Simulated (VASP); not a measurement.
# TePd (P-6m2) in VASP: further runs, part 2 of 3

VASP 6.6.1. Earlier steps stand in the parts before.

### 3 Single point, PBEsol+U, collinear spin, ferromagnetic start

File INCAR:

```
SYSTEM = TePd
ALGO = Fast
EDIFF = 1E-7
ENCUT = 520
GGA = PS
ISIF = 2
ISMEAR = 0
ISPIN = 2
LASPH = .True.
LCHARG = .False.
LDAU = .True.
LDAUJ = 0 0
LDAUL = 2 -1
LDAUPRINT = 1
LDAUTYPE = 2
LDAUU = 5 0
LMAXMIX = 4
LORBIT = 11
LREAL = .False.
LWAVE = .False.
MAGMOM = 0.5 0
NBANDS = 19
NELM = 60
PREC = Accurate
SIGMA = 0.05
```

File KPOINTS:

```
k-points
0
Gamma
  5 5 5
  0 0 0
```

File POSCAR:

```
TePd
1.0
    4.0347723400      0.0000000000      0.0000000000
   -2.0173861700      3.4942153400      0.0000000000
    0.0000000000      0.0000000000      3.9377379000
Pd Te
1 1
Direct
    0.0000000000      0.0000000000      0.0000000000
    0.6666666667      0.3333333333      0.5000000000
```

Potentials or basis: VASP PAW PBE potentials, release 64 (Pd, Te).

Command:

```console
$ cat potpaw_PBE.64/Pd/POTCAR potpaw_PBE.64/Te/POTCAR > POTCAR
$ mpirun -np 1 vasp_std > vasp.out
```

OUTCAR:

```text
SYSTEM = TePd
   EDIFF = 1E-7
   ENCUT = 520
   GGA = PS
   ISIF = 2
   ISMEAR = 0
   ISPIN = 2
   LASPH = .True.
   LORBIT = 11
   LREAL = .False.
   NELM = 60
   PREC = Accurate

 ion  position               nearest neighbor table
   1  0.000  0.000  0.000-   2 3.05   2 3.05   2 3.05   2 3.05   2 3.05   2 3.05
   2  0.667  0.333  0.500-   1 3.05   1 3.05   1 3.05   1 3.05   1 3.05   1 3.05

  LATTYP: Found a hexagonal cell.
 ALAT       =     4.0347723400
 C/A-ratio  =     0.9759504547

  Lattice vectors:

 A1 = (   4.0347723400,   0.0000000000,   0.0000000000)
 A2 = (  -2.0173861700,   3.4942153400,   0.0000000000)
 A3 = (   0.0000000000,   0.0000000000,   3.9377379000)

Analysis of symmetry for initial positions (statically):
=====================================================================
 Subroutine PRICEL returns:
 Original cell was already a primitive cell.

 Routine SETGRP: Setting up the symmetry group for a
 hexagonal supercell.

 Subroutine GETGRP returns: Found 12 space group operations
 (whereof 12 operations were pure point group operations)
 out of a pool of 24 trial point group operations.

The static configuration has the point symmetry D_3h.

Analysis of symmetry for dynamics (positions and initial velocities):
=====================================================================
 Subroutine PRICEL returns:
 Original cell was already a primitive cell.

 Routine SETGRP: Setting up the symmetry group for a
 hexagonal supercell.

 Subroutine GETGRP returns: Found 12 space group operations
 (whereof 12 operations were pure point group operations)
 out of a pool of 24 trial point group operations.

The dynamic configuration has the point symmetry D_3h.

Analysis of structural, dynamic, and magnetic symmetry:
=====================================================================
 Subroutine PRICEL returns:
 Original cell was already a primitive cell.

 Routine SETGRP: Setting up the symmetry group for a
 hexagonal supercell.

 Subroutine GETGRP returns: Found 12 space group operations
 (whereof 12 operations were pure point group operations)
 out of a pool of 24 trial point group operations.

The overall configuration has the point symmetry D_3h.

 Subroutine INISYM returns: Found 12 space group operations
 (whereof 12 operations are pure point group operations),
 and found     1 'primitive' translations

----------------------------------------------------------------------------------------

                                     Primitive cell

  volume of cell :      55.5157

  direct lattice vectors                    reciprocal lattice vectors
     4.034772340  0.000000000  0.000000000     0.247845458  0.143093642  0.000000000
    -2.017386170  3.494215340  0.000000000     0.000000000  0.286187285  0.000000000
     0.000000000  0.000000000  3.937737900     0.000000000  0.000000000  0.253952910

  length of vectors
[... 125 lines left out ...]
 -0.0000  0.8615  0.0000 -0.0000  0.0000
 -0.0000  0.0000  0.9650  0.0000 -0.0000
  0.0000 -0.0000  0.0000  0.8615  0.0000
  0.0000  0.0000 -0.0000  0.0000  0.9412

spin component  2

  0.9412 -0.0000 -0.0000  0.0000  0.0000
 -0.0000  0.8615  0.0000 -0.0000  0.0000
 -0.0000  0.0000  0.9650  0.0000 -0.0000
  0.0000 -0.0000  0.0000  0.8615  0.0000
  0.0000  0.0000 -0.0000  0.0000  0.9412

 occupancies and eigenvectors

  o =  0.8615  v =  0.0000  0.0000  0.0000  0.0000  0.0000  0.0000 -1.0000 -0.0000 -0.0000 -0.0000      0.0000  0.0000  0.0000  0.0000  0.0000  0.0000  0.0000  0.0000  0.0000  0.0000
  o =  0.8615  v =  0.0000  0.0000  0.0000  0.0000  0.0000  0.0000 -0.0000 -0.0000  1.0000  0.0000      0.0000  0.0000  0.0000  0.0000  0.0000  0.0000  0.0000  0.0000  0.0000  0.0000
  o =  0.8615  v =  0.0000 -1.0000 -0.0000 -0.0000  0.0000  0.0000  0.0000  0.0000  0.0000  0.0000      0.0000  0.0000  0.0000  0.0000  0.0000  0.0000  0.0000  0.0000  0.0000  0.0000
  o =  0.8615  v =  0.0000 -0.0000 -0.0000  1.0000  0.0000  0.0000  0.0000  0.0000  0.0000  0.0000      0.0000  0.0000  0.0000  0.0000  0.0000  0.0000  0.0000  0.0000  0.0000  0.0000
  o =  0.9412  v =  1.0000  0.0000  0.0000  0.0000  0.0000  0.0000  0.0000  0.0000  0.0000  0.0000      0.0000  0.0000  0.0000  0.0000  0.0000  0.0000  0.0000  0.0000  0.0000  0.0000
  o =  0.9412  v =  0.0000 -0.0000 -0.0000  0.0000 -1.0000  0.0000  0.0000  0.0000  0.0000  0.0000      0.0000  0.0000  0.0000  0.0000  0.0000  0.0000  0.0000  0.0000  0.0000  0.0000
  o =  0.9412  v =  0.0000  0.0000  0.0000  0.0000  0.0000  1.0000  0.0000  0.0000  0.0000  0.0000      0.0000  0.0000  0.0000  0.0000  0.0000  0.0000  0.0000  0.0000  0.0000  0.0000
  o =  0.9412  v =  0.0000  0.0000  0.0000  0.0000  0.0000  0.0000  0.0000 -0.0000  0.0000 -1.0000      0.0000  0.0000  0.0000  0.0000  0.0000  0.0000  0.0000  0.0000  0.0000  0.0000
  o =  0.9650  v =  0.0000  0.0000 -1.0000 -0.0000  0.0000  0.0000  0.0000  0.0000  0.0000  0.0000      0.0000  0.0000  0.0000  0.0000  0.0000  0.0000  0.0000  0.0000  0.0000  0.0000
  o =  0.9650  v =  0.0000  0.0000  0.0000  0.0000  0.0000  0.0000  0.0000 -1.0000 -0.0000  0.0000      0.0000  0.0000  0.0000  0.0000  0.0000  0.0000  0.0000  0.0000  0.0000  0.0000

 number of electron      16.0000004 magnetization      -0.0000315

 Free energy of the ion-electron system (eV)
  ---------------------------------------------------
  ext. energy  EPLUGINS =         0.00000000
  ---------------------------------------------------
  free energy    TOTEN  =        -6.46242322 eV

  energy without entropy =       -6.45964680  energy(sigma->0) =       -6.46103501

 E-fermi :   4.8305     XC(G=0):  -9.9197

 val. band max:        4.7964822677   @ k =   0.2000   0.2000   0.2000
 cond. band min:       4.8792660178   @ k =   0.4000  -0.0000   0.2000
 fundamental gap:      0.0827837501
 Fermi energy:         4.8304938871

 spin component 1

 k-point     1 :       0.0000    0.0000    0.0000
  band No.  band energies     occupation
      1      -6.7242      1.00000
      2       1.6321      1.00000
      3       1.7616      1.00000
      4       1.7616      1.00000
      5       2.6397      1.00000
      6       2.6397      1.00000
[... 306 lines left out ...]
      5       2.3853      1.00000
      6       2.6150      1.00000
[... 11 lines left out ...]
     18      21.2069      0.00000
     19      21.6790      0.00000
 Fermi energy:         4.8304938871

 spin component 2

 k-point     1 :       0.0000    0.0000    0.0000
  band No.  band energies     occupation
      1      -6.7242      1.00000
      2       1.6321      1.00000
      3       1.7616      1.00000
      4       1.7616      1.00000
      5       2.6398      1.00000
      6       2.6398      1.00000
[... 307 lines left out ...]
      6       2.6150      1.00000
[... 11 lines left out ...]
     18      21.2066      0.00000
     19      21.6705      0.00000

------------------------ aborting loop because EDIFF is reached ----------------------------------------

  FORCE on cell =-STRESS in cart. coord.  units (eV):
  Direction    XX          YY          ZZ          XY          YZ          ZX
  --------------------------------------------------------------------------------------
  -------------------------------------------------------------------------------------
  Total       -4.6708663     -4.6708663     -6.4424806      0.0000000      0.0000000      0.0000000
  in kB     -134.8008144   -134.8008140   -185.9294548      0.0000000      0.0000000      0.0000000
  external PRESSURE =    -151.8436944 kB  Pullay stress =       0.0000000 kB

 VOLUME and BASIS-vectors are now :
 -----------------------------------------------------------------------------
  energy-cutoff  :      520.00
  volume of cell :       55.52
      direct lattice vectors                 reciprocal lattice vectors
     4.034772340  0.000000000  0.000000000     0.247845458  0.143093642  0.000000000
    -2.017386170  3.494215340  0.000000000     0.000000000  0.286187285  0.000000000
     0.000000000  0.000000000  3.937737900     0.000000000  0.000000000  0.253952910

 POSITION                                       TOTAL-FORCE (eV/Angst)
 -----------------------------------------------------------------------------------
      0.00000      0.00000      0.00000         0.000000      0.000000      0.000000
      2.01739      1.16474      1.96887         0.000000      0.000000      0.000000
 -----------------------------------------------------------------------------------
    total drift:                               -0.000000      0.000000      0.000000

  FREE ENERGIE OF THE ION-ELECTRON SYSTEM (eV)
  ---------------------------------------------------
  free  energy   TOTEN  =        -6.4624232247 eV

  energy  without entropy=       -6.4596468047  energy(sigma->0) =       -6.46103501

 total charge

# of ion       s       p       d       tot
------------------------------------------
    1        0.261   0.188   9.087   9.536
    2        1.424   1.695   0.030   3.149
--------------------------------------------------
tot          1.685   1.883   9.117  12.685

 magnetization (x)

# of ion       s       p       d       tot
------------------------------------------
    1        0.000  -0.000   0.000   0.000
    2        0.000  -0.000  -0.000  -0.000
--------------------------------------------------
tot          0.000  -0.000   0.000  -0.000
```

OSZICAR:

```text
N       E                     dE             d eps       ncg     rms          rms(c)
DAV:   1     0.750496970366E+02    0.75050E+02   -0.61590E+03  1140   0.684E+02
DAV:   2    -0.404769005845E+01   -0.79097E+02   -0.70855E+02  1310   0.155E+02
DAV:   3    -0.652340114967E+01   -0.24757E+01   -0.24516E+01  1380   0.284E+01
DAV:   4    -0.655370288110E+01   -0.30302E-01   -0.30295E-01  1328   0.324E+00
DAV:   5    -0.655443172826E+01   -0.72885E-03   -0.72882E-03  1324   0.505E-01    0.691E+00
RMM:   6    -0.646376460401E+01    0.90667E-01   -0.34871E-01  1147   0.333E+00    0.501E+00
RMM:   7    -0.645355464103E+01    0.10210E-01   -0.10892E-01  1192   0.177E+00    0.290E+00
RMM:   8    -0.646204938331E+01   -0.84947E-02   -0.28805E-02  1226   0.102E+00    0.644E-01
RMM:   9    -0.646211704423E+01   -0.67661E-04   -0.38700E-03  1238   0.435E-01    0.344E-01
RMM:  10    -0.646235184873E+01   -0.23480E-03   -0.14175E-03  1282   0.273E-01    0.121E-01
RMM:  11    -0.646240807603E+01   -0.56227E-04   -0.18418E-04  1332   0.990E-02    0.411E-02
RMM:  12    -0.646241790025E+01   -0.98242E-05   -0.37256E-05  1324   0.401E-02    0.259E-02
RMM:  13    -0.646242239030E+01   -0.44901E-05   -0.15476E-05  1255   0.265E-02    0.105E-02
RMM:  14    -0.646242303939E+01   -0.64909E-06   -0.31071E-06  1380   0.102E-02    0.557E-03
RMM:  15    -0.646242317899E+01   -0.13960E-06   -0.71511E-07  1239   0.477E-03    0.363E-03
RMM:  16    -0.646242322468E+01   -0.45691E-07   -0.20407E-07  1068   0.280E-03
   1 F= -.64624232E+01 E0= -.64610350E+01  d E =-.277642E-02  mag=     0.0000
```

Run time: 30 s. Hardware: 1 thread of Intel Xeon Platinum 8488C (Sapphire Rapids), shared host; peak memory 0.19 GiB.

What came out:

| Quantity | Value |
| --- | --- |
| Free energy | -6.4624 eV |
| Pressure | -15.2 GPa |
| Band gap on the k mesh | none (metal or under the smearing width) |
| Net moment | 0.00 μB per cell |
| Valence electrons inside the program's atomic spheres | Pd 9.54; Te 3.15 |

Eigenvalues of the final occupation matrices:
| site | spin | trace | eigenvalues |
| --- | --- | --- | --- |
| site 1 d | 1 | 4.57 | 0.86 0.86 0.94 0.94 0.96 |
| site 1 d | 2 | 4.57 | 0.86 0.86 0.94 0.94 0.96 |

Caveat: the PAW data sets were made with another functional, which shifts forces and pressure a little; the U is typed as a test and isn't derived for this compound. The state reached can hang on the start; a lower one may exist.

(Continued in part 3 of 3.)
